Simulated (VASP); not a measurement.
Ti2SnTe2:

```
Ti Sn Te
1.0
    -2.39515    3.02010    4.62963
     2.39515   -3.02010    4.62963
     2.39515    3.02010   -4.62963
Ti Sn Te
2 1 2
Cartesian
  0.0000 1.4631 4.6296
  2.3952 1.5570 0.0000
  0.0000 0.0000 0.0000
  0.0000 3.0201 1.8440
  2.3952 0.0000 2.7856
```

The cell was built by a generator and needn't be a form met in nature.

```yaml
Program: VASP 6.6.1
Task: relaxation of cell and atoms
Functional: PBE
Potentials_or_basis: VASP PAW PBE potentials, release 64 (Ti_sv, Sn_d, Te)
Cutoff: 520 eV
k_mesh: 4 × 4 × 4
Occupations: gaussian, width 0.15 eV
Spin: no spin polarisation
```

At the start: pressure -7.6 GPa; volume 26.79 Å³/atom.

Q: Where does the relaxation end?

A: Over 7 steps the energy falls by 111.5 meV/atom and the volume is 23.01 Å³/atom (-14.1 %); space group Immm (No. 71, to 0.05 Å).

Step by step:
```csv
step,energy change (eV),largest force (eV/Å),pressure (GPa),volume (Å³)
1,0.0000,0.3370,-7.65,133.96
2,-0.4895,0.3196,3.91,110.66
3,-0.5367,0.3197,-0.14,115.38
4,-0.5370,0.3147,0.11,115.03
5,-0.5546,0.1404,0.21,114.59
6,-0.5559,0.0894,0.26,114.46
7,-0.5573,0.0497,0.05,115.06
```

Final structure:
```
Ti Sn Te
1.0
    -2.28498    2.90219    4.33770
     2.28498   -2.90219    4.33770
     2.28498    2.90219   -4.33770
Ti Sn Te
2 1 2
Direct
  0.74367 0.50000 0.24367
  0.25633 0.50000 0.75633
  0.00000 0.00000 0.00000
  0.69511 0.19511 0.50000
  0.30489 0.80489 0.50000
```

Caveat: the k mesh is coarse (spacing up to 0.42 Å⁻¹), so the values aren't converged; the relaxation stopped at a loose force limit of 0.08 eV/Å, so its end isn't a converged minimum.

The PBE cell relaxation behind this (5 atoms in its input) took 3.1 min (wall time) on one MPI rank of Intel Xeon 6975P-C (Granite Rapids). Launch command: `mpirun -np 1 vasp_std > vasp.out`. The host was shared with other jobs, which can slow a run.
